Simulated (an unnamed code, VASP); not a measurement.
## Cross-check of Al3As3H4 (AlAs wire along [110], 24 atoms a period, H-terminated) between VASP and the unnamed code

Aim: how closely do two programs agree when they are given the same cell, functional and k mesh? Of the first pair: The structure shown is the start of the unnamed-code relaxation below; VASP solves that cell, so the two are compared at the walk's first step.

Calculated with the unnamed code; plane waves, with VASP 6.6.1 beside it; PBE.

### Step 1. Starting point

The cell holds 40 atoms: 16 H, 12 Al and 12 As. Its edges and angles: a = 21.494 Å, b = 19.493 Å, c = 4.052 Å, α = 90.0°, β = 90.0°, γ = 90.0°. Vacuum lies along a and b. The structure's axis is c.

### Step 2. The unnamed code: relaxation, PBE

The unnamed code runs on its PAW soft_1 files.

The two programs are compared at the cell with which this relaxation starts, whose forces are those of its first step.

input.yaml

```yaml
crystal:
  lattice:
    - [21.494, 0.0, 0.0]
    - [0.0, 19.493, 0.0]
    - [0.0, 0.0, 4.0517218562]
  atoms:
    - { symbol: H, position: [0.158183679, 0.38227681, 0.0] }
    - { symbol: Al, position: [0.200355444, 0.44803886, 0.0] }
    - { symbol: As, position: [0.400294962, 0.344111248, 0.0] }
    - { symbol: H, position: [0.424769703, 0.174421587, 0.0] }
    - { symbol: Al, position: [0.466941468, 0.240183637, 0.0] }
    - { symbol: Al, position: [0.466941468, 0.44803886, 0.0] }
    - { symbol: As, position: [0.666880986, 0.344111248, 0.0] }
    - { symbol: H, position: [0.708515532, 0.279186932, 0.0] }
    - { symbol: Al, position: [0.733527492, 0.44803886, 0.0] }
    - { symbol: H, position: [0.225367405, 0.655894082, 0.187646451] }
    - { symbol: H, position: [0.775699258, 0.655894082, 0.316383917] }
    - { symbol: As, position: [0.26700195, 0.655894082, 0.5] }
    - { symbol: As, position: [0.26700195, 0.44803886, 0.5] }
    - { symbol: H, position: [0.291476691, 0.278349199, 0.5] }
    - { symbol: H, position: [0.291476691, 0.825583743, 0.5] }
    - { symbol: Al, position: [0.333648456, 0.344111248, 0.5] }
    - { symbol: Al, position: [0.333648456, 0.551966471, 0.5] }
    - { symbol: Al, position: [0.333648456, 0.759821694, 0.5] }
    - { symbol: As, position: [0.533587974, 0.240183637, 0.5] }
    - { symbol: As, position: [0.533587974, 0.655894082, 0.5] }
    - { symbol: As, position: [0.533587974, 0.44803886, 0.5] }
    - { symbol: H, position: [0.558062715, 0.825583743, 0.5] }
    - { symbol: H, position: [0.57522252, 0.17525932, 0.5] }
    - { symbol: Al, position: [0.60023448, 0.344111248, 0.5] }
    - { symbol: Al, position: [0.60023448, 0.551966471, 0.5] }
    - { symbol: Al, position: [0.60023448, 0.759821694, 0.5] }
    - { symbol: As, position: [0.800173998, 0.44803886, 0.5] }
    - { symbol: H, position: [0.841808544, 0.383114543, 0.5] }
    - { symbol: H, position: [0.841808544, 0.512963176, 0.5] }
    - { symbol: H, position: [0.775699258, 0.655894082, 0.683616083] }
    - { symbol: H, position: [0.225367405, 0.655894082, 0.812353549] }
    - { symbol: H, position: [0.158183679, 0.513800909, 0.0] }
    - { symbol: As, position: [0.400294962, 0.551966471, 0.0] }
    - { symbol: As, position: [0.400294962, 0.759821694, 0.0] }
    - { symbol: H, position: [0.441929508, 0.82474601, 0.0] }
    - { symbol: Al, position: [0.466941468, 0.655894082, 0.0] }
    - { symbol: As, position: [0.666880986, 0.551966471, 0.0] }
    - { symbol: As, position: [0.666880986, 0.759821694, 0.0] }
    - { symbol: H, position: [0.708515532, 0.82474601, 0.0] }
    - { symbol: Al, position: [0.733527492, 0.655894082, 0.0] }
kpoints:
  mp_grid: { grid: [1, 1, 20] }
scf:
  occupations: { method: fermi_dirac, width: 0.05 }
hamiltonian:
  xc: pbe
  pseudopotentials: { kind: paw, paw: { folder: soft_1 } }
relax:
  cell: { fix: [a, b, alpha, beta, gamma] }
  max_steps: 45
  f_tol: 0.03
```

Run with:

```bash
$ dft run input.yaml --threads 4 --pin off --max-ram 16384MiB --backend cpu --events-out ev --progress --plain --runs-dir out
```

Numbers of over 12 decimals in the logs are rounded to 6 here.

The program printed:

```text
Engine: dft, aarch64-unknown-linux-gnu
Pseudopotentials: kind: paw
Pseudopotential: H, paw, valence charge 1, recommended cutoff 420 eV (normal), soft_1/H.paw
Pseudopotential: Al, paw, valence charge 3, recommended cutoff 420 eV (normal), soft_1/Al.paw
Pseudopotential: As, paw, valence charge 15, recommended cutoff 420 eV (normal), soft_1/As.paw
Functional definition: PBE
  parameter kappa = 0.804
  parameter beta = 0.066725
  exchange = pbe_x(kappa = kappa, mu = beta*pi^2/3)
  correlation = pbe_c(beta = beta)
Crystal: 40 atoms, lattice volume = 1697.601 Å³
Basis set: ecut = 420 eV, 33203 PW (Γ), exchange–correlation on 288×270×60 points (8 copies of the dense FFT grid, shifted against one another)
Bands: 156, of which v1, the nominal top of the filled ones, is band 116 counted from 1 (115 counted from 0)
Symmetry: 2 space group operations
Space group: Pm (ITA 6), of the structure as read, at distance tolerance 1.2e-4 Å
k-points: 11 of 20
Non-local potential: H, projectors of the file, l = 0: 2, l = 1: 1
Non-local potential: Al, projectors of the file, l = 0: 2, l = 1: 2, l = 2: 1
Non-local potential: As, projectors of the file, l = 0: 2, l = 1: 2, l = 2: 3, l = 3: 1
PAW form: soft (Blöchl's): semilocal exchange-correlation on the pseudo side does not see the compensation charge
PAW one-centre angular grid: H, 110 points (default); XC on 64 Gauss nodes
PAW one-centre angular grid: Al, 110 points (default); XC on 64 Gauss nodes
PAW one-centre angular grid: As, 590 points (default); XC on 64 Gauss nodes
Initial density: superposition of atomic densities (neutral atoms: chi_scale 0, normalization atom)
Initial wavefunctions: pseudopotential atomic-orbital guess
Functional: x = pbe(κ = 0.804, μ = 0.219515), c = pbe(β = 0.066725)
SCF iter   1: F=—  HF=-64989.657262 eV  |F-HF|=—  |Δ(HF+E_count)|=         —  Δρ=3.60e-2  dr2=2.74e1  ethr=3.10e-3  ⟨swp⟩=7.0  Hψ=7623  notcnv=0  defer=19
preconditioner: auto → Resta (q_TF=auto, 1.958 Å⁻¹)  ε∞=2.1  [insulator: Δε(μ)=2.399 eV  Ē_g=9.307 eV  σ=0.050 eV  W_gap=1.00  n_scr=222 (ndim 8)  ℏωp=9.5 eV  f_vac=0.518  D(μ)=0.00/eV (n_scr^D=0)  ε∞_Penn≈2.1  vacuum switching on, ρ_ref=6.3e-3 e/Å³]
SCF iter   2: F=—  HF=-64982.371385 eV  |F-HF|=—  |Δ(HF+E_count)|=    7.29e0  Δρ=1.60e-2  dr2=5.19e0  ethr=3.10e-3  ⟨swp⟩=3.0  Hψ=2531  notcnv=0  defer=375
SCF iter   3: F=—  HF=-64981.217789 eV  |F-HF|=—  |Δ(HF+E_count)|=    1.15e0  Δρ=4.62e-3  dr2=1.42e0  ethr=2.24e-3  ⟨swp⟩=3.0  Hψ=2588  notcnv=0  defer=330
SCF iter   4: F=—  HF=-64981.013398 eV  |F-HF|=—  |Δ(HF+E_count)|=   2.04e-1  Δρ=1.83e-3  dr2=1.89e-1  ethr=6.11e-4  ⟨swp⟩=4.3  Hψ=2564  notcnv=0  defer=315
SCF iter   5: F=—  HF=-64981.009273 eV  |F-HF|=—  |Δ(HF+E_count)|=   4.13e-3  Δρ=1.15e-3  dr2=1.47e-1  ethr=8.14e-5  ⟨swp⟩=4.7  Hψ=2330  notcnv=0  defer=290
SCF iter   6: F=—  HF=-64981.009154 eV  |F-HF|=—  |Δ(HF+E_count)|=   1.19e-4  Δρ=7.59e-4  dr2=4.02e-2  ethr=6.36e-5  ⟨swp⟩=3.1  Hψ=1919  notcnv=0  defer=290
SCF iter   7: F=—  HF=-64981.006232 eV  |F-HF|=—  |Δ(HF+E_count)|=   2.92e-3  Δρ=4.68e-4  dr2=1.77e-2  ethr=1.73e-5  ⟨swp⟩=1.4  Hψ=1791  notcnv=0  defer=290
SCF iter   8: F=—  HF=-64981.005089 eV  |F-HF|=—  |Δ(HF+E_count)|=   1.14e-3  Δρ=1.64e-4  dr2=2.84e-3  ethr=7.64e-6  ⟨swp⟩=2.0  Hψ=1542  notcnv=0  defer=290
SCF iter   9: F=—  HF=-64981.005000 eV  |F-HF|=—  |Δ(HF+E_count)|=   8.88e-5  Δρ=5.67e-5  dr2=2.30e-4  ethr=1.22e-6  ⟨swp⟩=2.0  Hψ=1758  notcnv=0  defer=290
SCF iter  10: F=—  HF=-64981.005003 eV  |F-HF|=—  |Δ(HF+E_count)|=   2.61e-6  Δρ=2.07e-5  dr2=3.78e-5  ethr=9.91e-8  ⟨swp⟩=2.0  Hψ=1753  notcnv=0  defer=290
SCF iter  11: F=—  HF=-64981.005085 eV  |F-HF|=—  |Δ(HF+E_count)|=   8.23e-5  Δρ=7.54e-6  dr2=2.72e-6  ethr=1.63e-8  ⟨swp⟩=2.0  Hψ=1940  notcnv=0  defer=290
SCF iter  12: F=—  HF=-64981.005086 eV  |F-HF|=—  |Δ(HF+E_count)|=   1.04e-6  Δρ=3.72e-6  dr2=7.24e-7  ethr=1.17e-9  ⟨swp⟩=2.0  Hψ=2084  notcnv=0  defer=290
SCF iter  13: F=-64981.005086 eV  HF=-64981.005086 eV  |F-HF|=1.89e-8  |Δ(HF+E_count)|=   1.56e-7  Δρ=1.19e-6  dr2=4.69e-8  ethr=4.31e-11  ⟨swp⟩=3.0  Hψ=5415  notcnv=0
SCF 1 converged in 13 iterations: F = -64981.005086 eV  dr2 = 4.69e-8
  greatest PAW one-centre occupation: 0.999 electrons in one spin orbital (limit 2), on the As atom at site 11 (counted from 0), in its partial waves of l = 2
relax step   1: F+E_penalty+E_count = -64981.00508633 eV  Δ(F+E_penalty+E_count) = +0.000e0 eV  max|allowed force component| = 1.376e0 eV/Å  Δτ_max = 0.0000 Å  P = +0.258 GPa  Ω = 1697.601 Å³  fix = [a, b, alpha, beta, gamma]  reactions: a +0.027, b -0.278 GPa; gamma -0.004 GPa/rad  (13 SCF iters, dr2 threshold 1.00e-7 eV, accepted)
Crystal: 40 atoms, lattice volume = 1729.079 Å³
Basis set: ecut = 420 eV, 33723 PW (Γ), exchange–correlation on 288×270×60 points (8 copies of the dense FFT grid, shifted against one another)
[...]
SCF iter   2: F=—  HF=-64982.185328 eV  |F-HF|=—  |Δ(HF+E_count)|=   8.25e-3  Δρ=4.95e-5  dr2=1.49e-6  ethr=2.37e-9  ⟨swp⟩=3.2  Hψ=3068  notcnv=0
SCF iter   3: F=—  HF=-64982.189254 eV  |F-HF|=—  |Δ(HF+E_count)|=   3.93e-3  Δρ=5.00e-6  dr2=4.10e-7  ethr=6.41e-10  ⟨swp⟩=3.7  Hψ=3361  notcnv=0  defer=1
[...]
basis re-selected at this cell: Δ(F+E_penalty+E_count) = -7.292e-3 eV, ΔP = +0.004 GPa vs the last step (what re-selecting the basis moved, of the pressure what is left beyond the Pulay correction that the steps carried, after the strain that the cell walked since its last selection, with what the two solves' SCF thresholds leave and, on support functions, any second-order correction that the steps lacked; it is no m [...]
SCF converged after 7 iterations
Free energy (F): -64982.189327 eV
Harris-Foulkes:  -64982.189327 eV  (|F-HF|=6.61e-9)
Internal energy: -64982.189257 eV  (E = F + TS)
E sigma→0 (E₀):  -64982.189292 eV
Entropy (-TS):   -0.000070 eV (-0.002 meV/atom)
Fermi energy:    -0.434496 eV
--- Per-component energies (eV) ---
  E_band       = -5031.272678
  E_kinetic    = 1640.618374
  E_local      = -111020.560812  (includes V_loc(G=0)·N_el)
  E_nonlocal   = -4585.759402
  E_hartree    = 55871.848588
  E_xc         = -1428.419869
  E_vxc        = -1403.158648  (∫ρ·V_xc dr)
  E_paw        = -29806.921978  (= ΣΔE_a)
  E_vpaw       = -1406.094826  (= ΣTr[D̂ρ^β])
  E_aug_tail   = -0.015221  (compensation charges beyond the density's cutoff)
  E_ewald      = 24347.021063
  E_smearing   = -0.000070  (= −TS)
  E_closure    = -0.000000  (closes the sum)
  Σ components = -64982.189327   (vs F -64982.189327, Δ=0.00e0)
--- Forces (eV/Å), atoms counted from 1 ---
  atom   1  H      0.01412473    -0.00722496     0.00000000
  atom   2  Al    -0.02590154     0.00564441    -0.00000000
  atom   3  As    -0.00825435    -0.00286025    -0.00000000
  atom   4  H     -0.00033825     0.00043037    -0.00000000
  atom   5  Al     0.00613889     0.00004190     0.00000000
  atom   6  Al    -0.00019019     0.00394602     0.00000000
  atom   7  As    -0.00701040     0.00137901    -0.00000000
  atom   8  H      0.00810105     0.00894277     0.00000000
  atom   9  Al     0.00799593    -0.01543759     0.00000000
  atom  10  H     -0.00142250    -0.00724254     0.00419829
  atom  11  H     -0.00545940     0.00127463    -0.00409284
  atom  12  As    -0.00225784     0.00075049    -0.00000000
  atom  13  As     0.00919157    -0.00930522     0.00000000
  atom  14  H      0.00142445     0.00025856     0.00000000
  atom  15  H     -0.00115476     0.00213859    -0.00000000
  atom  16  Al     0.00510339     0.00299334     0.00000000
  atom  17  Al    -0.00714574     0.00457406    -0.00000000
  atom  18  Al     0.00837978     0.01477011     0.00000000
  atom  19  As     0.00554213    -0.00205163     0.00000000
  atom  20  As     0.00361949    -0.00590586     0.00000000
  atom  21  As     0.00818210    -0.00260070     0.00000000
  atom  22  H      0.00120074    -0.00278221    -0.00000000
  atom  23  H     -0.00532568    -0.00261658    -0.00000000
  atom  24  Al    -0.00462118     0.00081724    -0.00000000
[...]
atom  33  As     0.00887365    -0.01279883     0.00000000
  atom  34  As    -0.00105706     0.00181577    -0.00000000
  atom  35  H      0.00292655    -0.00180686     0.00000000
  atom  36  Al     0.00073901     0.00108374     0.00000000
  atom  37  As    -0.00021978     0.00816445     0.00000000
  atom  38  As     0.00185741    -0.00472288    -0.00000000
  atom  39  H     -0.00034442    -0.00513946    -0.00000000
  atom  40  Al     0.00172807     0.00726407     0.00000000
  max |Σ_I F_I| component: 3.16e-6 eV/Å
--- Stress (GPa, compression-positive) ---
       -0.037759      -0.001061      -0.000000
       -0.001058       0.000984      -0.000000
       -0.000000      -0.000000       0.008483
  P = ⅓ Tr σ = -0.0094 GPa (-0.094 kbar)
--- Relaxed structure (10 steps of the walk, 9 accepted, 1 SCFs on fresh bases) ---
  F+E_penalty+E_count = -64982.18932727 eV   max|allowed force component| = 2.590e-2 eV/Å   (the final SCF, on the basis selected at the relaxed cell)
  cell:  # Å, volume = 1743.3033 Å³
    - [21.494, 0, 0]
    - [0, 19.493, 0]
    - [0, 0, 4.160802]
  atoms:
    - { symbol: H, position: [0.143630, 0.408260, 0] }
    - { symbol: Al, position: [0.201274, 0.460074, 0] }
    - { symbol: As, position: [0.399340, 0.339735, 0] }
    - { symbol: H, position: [0.429649, 0.162600, 0] }
    - { symbol: Al, position: [0.463482, 0.235149, 0] }
    - { symbol: Al, position: [0.465208, 0.441926, 0] }
    - { symbol: As, position: [0.663316, 0.350113, 0] }
    - { symbol: H, position: [0.706573, 0.288189, 0] }
    - { symbol: Al, position: [0.726473, 0.456128, 0] }
    - { symbol: H, position: [0.231426, 0.649128, 0.229325] }
    - { symbol: H, position: [0.783174, 0.645953, 0.310030] }
    - { symbol: As, position: [0.278547, 0.649727, 0.5] }
    - { symbol: As, position: [0.265905, 0.439517, 0.5] }
    - { symbol: H, position: [0.295138, 0.265055, 0.5] }
    - { symbol: H, position: [0.287343, 0.828796, 0.5] }
    - { symbol: Al, position: [0.332001, 0.335982, 0.5] }
    - { symbol: Al, position: [0.336123, 0.535960, 0.5] }
    - { symbol: Al, position: [0.332401, 0.764213, 0.5] }
    - { symbol: As, position: [0.530065, 0.243196, 0.5] }
    - { symbol: As, position: [0.532725, 0.656105, 0.5] }
    - { symbol: As, position: [0.531490, 0.447574, 0.5] }
    - { symbol: H, position: [0.558590, 0.829293, 0.5] }
    - { symbol: H, position: [0.574968, 0.182688, 0.5] }
    - { symbol: Al, position: [0.596749, 0.344857, 0.5] }
    - { symbol: Al, position: [0.597776, 0.551661, 0.5] }
    - { symbol: Al, position: [0.600147, 0.761322, 0.5] }
    - { symbol: As, position: [0.791896, 0.458491, 0.5] }
    - { symbol: H, position: [0.843725, 0.405577, 0.5] }
    - { symbol: H, position: [0.830307, 0.523622, 0.5] }
    - { symbol: H, position: [0.783174, 0.645953, 0.689970] }
    - { symbol: H, position: [0.231426, 0.649128, 0.770675] }
    - { symbol: H, position: [0.187906, 0.541590, 0] }
    - { symbol: As, position: [0.400903, 0.547864, 0] }
    - { symbol: As, position: [0.396571, 0.751395, 0] }
    - { symbol: H, position: [0.438348, 0.814357, 0] }
    - { symbol: Al, position: [0.468515, 0.650571, 0] }
    - { symbol: As, position: [0.662436, 0.557382, 0] }
    - { symbol: As, position: [0.664795, 0.749927, 0] }
    - { symbol: H, position: [0.702171, 0.816428, 0] }
    - { symbol: Al, position: [0.742757, 0.653895, 0] }
```

The job ended after 20 min (4 threads of Arm Neoverse V1, shared host; peak memory 5.5 GiB).

In the SCF lines HF is the Harris–Foulkes energy and dr2 the Hartree energy of the density residual, in eV; the loop may stop once dr2 is under the threshold and the program's other checks hold. Hψ counts applications of the Hamiltonian.

### Step 3. VASP: single point, PBE, start cell, pair 1

The same cell, functional, mesh and smearing now go to VASP, with its own data sets.

Lines of VASP's logs that name or quote its potential files are left out.

INCAR

```
SYSTEM = Al3As3H4
PREC = Accurate
ENCUT = 400
EDIFF = 1E-06
NELM = 120
ISMEAR = -1
SIGMA = 0.05
LREAL = Auto
ALGO = Normal
GGA = PE
NBANDS = 84
LORBIT = 11
LWAVE = .FALSE.
LCHARG = .FALSE.
ISIF = 2
LASPH = .TRUE.
GGA_COMPAT = .FALSE.
EFERMI = MIDGAP
KPAR = 4
```

POSCAR

```
Al3As3H4
1.0
   21.4940000000      0.0000000000      0.0000000000
    0.0000000000     19.4930000000      0.0000000000
    0.0000000000      0.0000000000      4.0517220000
H Al As
16 12 12
Direct
    0.1581836792      0.3822768173      0.0000000000
    0.4247697032      0.1744215872      0.0000000000
    0.7085155392      0.2791869389      0.0000000000
    0.2253674049      0.6558940645      0.1876463884
    0.7756992649      0.6558940645      0.3163839967
    0.2914766912      0.2783492023      0.5000000000
    0.2914766912      0.8255837480      0.5000000000
    0.5580627152      0.8255837480      0.5000000000
    0.5752225272      0.1752593239      0.5000000000
    0.8418085512      0.3831145539      0.5000000000
    0.8418085512      0.5129631663      0.5000000000
    0.7756992649      0.6558940645      0.6836160033
    0.2253674049      0.6558940645      0.8123536116
    0.1581836792      0.5138009029      0.0000000000
    0.4419295152      0.8247460114      0.0000000000
    0.7085155392      0.8247460114      0.0000000000
    0.2003554480      0.4480388345      0.0000000000
    0.4669414720      0.2401836557      0.0000000000
    0.4669414720      0.4480388345      0.0000000000
    0.7335274960      0.4480388345      0.0000000000
    0.3336484600      0.3441112707      0.5000000000
    0.3336484600      0.5519664495      0.5000000000
    0.3336484600      0.7598216796      0.5000000000
    0.6002344840      0.3441112707      0.5000000000
    0.6002344840      0.5519664495      0.5000000000
    0.6002344840      0.7598216796      0.5000000000
    0.4669414720      0.6558940645      0.0000000000
    0.7335274960      0.6558940645      0.0000000000
    0.4002949660      0.3441112707      0.0000000000
    0.6668809900      0.3441112707      0.0000000000
    0.2670019540      0.6558940645      0.5000000000
    0.2670019540      0.4480388345      0.5000000000
    0.5335879780      0.2401836557      0.5000000000
    0.5335879780      0.6558940645      0.5000000000
    0.5335879780      0.4480388345      0.5000000000
    0.8001740020      0.4480388345      0.5000000000
    0.4002949660      0.5519664495      0.0000000000
    0.4002949660      0.7598216796      0.0000000000
    0.6668809900      0.5519664495      0.0000000000
    0.6668809900      0.7598216796      0.0000000000
```

KPOINTS

```
Automatic mesh
0
Gamma
1 1 20
0 0 0
```

PAW data sets: H, Al and As (PBE family, release 64).

Run with:

```bash
$ mpirun -np 4 vasp_std
```

The program printed:

```text
[banner, memory and clock lines left out]
running    4 mpi-ranks, on    1 nodes
[...]
LDA part: xc-table for (Slater+PW92), standard interpolation
 POSCAR, INCAR and KPOINTS ok, starting setup
[...]
entering main loop
       N       E                     dE             d eps       ncg     rms          rms(c)
DAV:   1     0.493335701946E+03    0.49334E+03   -0.29935E+04  1856   0.774E+02
DAV:   2    -0.913624494942E+02   -0.58470E+03   -0.56375E+03  2524   0.158E+02
DAV:   3    -0.163969278199E+03   -0.72607E+02   -0.71980E+02  2248   0.581E+01
DAV:   4    -0.167023193714E+03   -0.30539E+01   -0.30443E+01  2368   0.136E+01
[...]
DAV:  27    -0.158315707880E+03   -0.55759E-05   -0.29484E-07  1624   0.107E-03    0.770E-04
DAV:  28    -0.158315711090E+03   -0.32094E-05   -0.16685E-07  1520   0.829E-04    0.171E-04
DAV:  29    -0.158315711743E+03   -0.65285E-06   -0.67692E-08  1624   0.508E-04
   1 F= -.15831571E+03 E0= -.15830928E+03  d E =-.128585E-01
```

Parts of OUTCAR (step 3):

```text
  Total        0.1008875     -3.0058255     10.5955289      0.0281712      0.0000000      0.0000000
  in kB        0.0952166     -2.8368657      9.9999460      0.0265877      0.0000000      0.0000000
  external PRESSURE =       2.4194323 kB  Pullay stress =       0.0000000 kB

 POSITION                                       TOTAL-FORCE (eV/Angst)
 -----------------------------------------------------------------------------------
      3.40000      7.45172      0.00000        -0.075924     -0.501471      0.000000
      9.13000      3.40000      0.00000        -0.060787     -0.333731      0.000000
     15.22883      5.44219      0.00000        -0.220654      0.291991      0.000000
      4.84405     12.78534      0.76029        -0.044546      0.024422      0.613261
     16.67288     12.78534      1.28190         0.045950     -0.149043     -0.112028
      6.26500      5.42586      2.02586        -0.116133     -0.305855      0.000000
      6.26500     16.09310      2.02586        -0.200883      0.251012      0.000000
     11.99500     16.09310      2.02586        -0.374947      0.305994      0.000000
     12.36383      3.41633      2.02586        -0.149690      0.352069      0.000000
     18.09383      7.46805      2.02586         0.028435      0.625227      0.000000
     18.09383      9.99919      2.02586        -0.047320     -0.641433      0.000000
     16.67288     12.78534      2.76982         0.045950     -0.149043      0.112028
      4.84405     12.78534      3.29143        -0.044546      0.024422     -0.613261
      3.40000     10.01552      0.00000        -0.105232      0.738340      0.000000
[...]
-----------------------------------------------------------------------------------
    total drift:                                0.009932      0.006775     -0.000003

  FREE ENERGIE OF THE ION-ELECTRON SYSTEM (eV)
  ---------------------------------------------------
  free  energy   TOTEN  =      -158.3157117427 eV

  energy  without entropy=     -158.3028532168  energy(sigma->0) =     -158.30928248

[... 3 further parts left out ...]
[key lines of the parts left out:]
E-fermi :  -0.8497
```

The gap is read on the k-mesh alone, so it is an upper bound where the band edges lie off the mesh. The gap is under twice the smearing width, so the edge states are partly filled and the run can't tell a small gap from a semimetal.

[end of part 1 of 2]

[Lines on the potential files, build, host, timing and source positions are cut from VASP's logs without a mark.]

[Logs are printed without paths, hosts, clocks, repeated set-up lines and the standing remarks that a program may print on its own settings, such as how far it seeks lower states.]

[Hosts, paths, dates, database ids (printed as entryN), source tags and the programs' standing remarks are cut or masked in the printed files.]

[VASP runs that did not converge can be left out without a line of their own.]
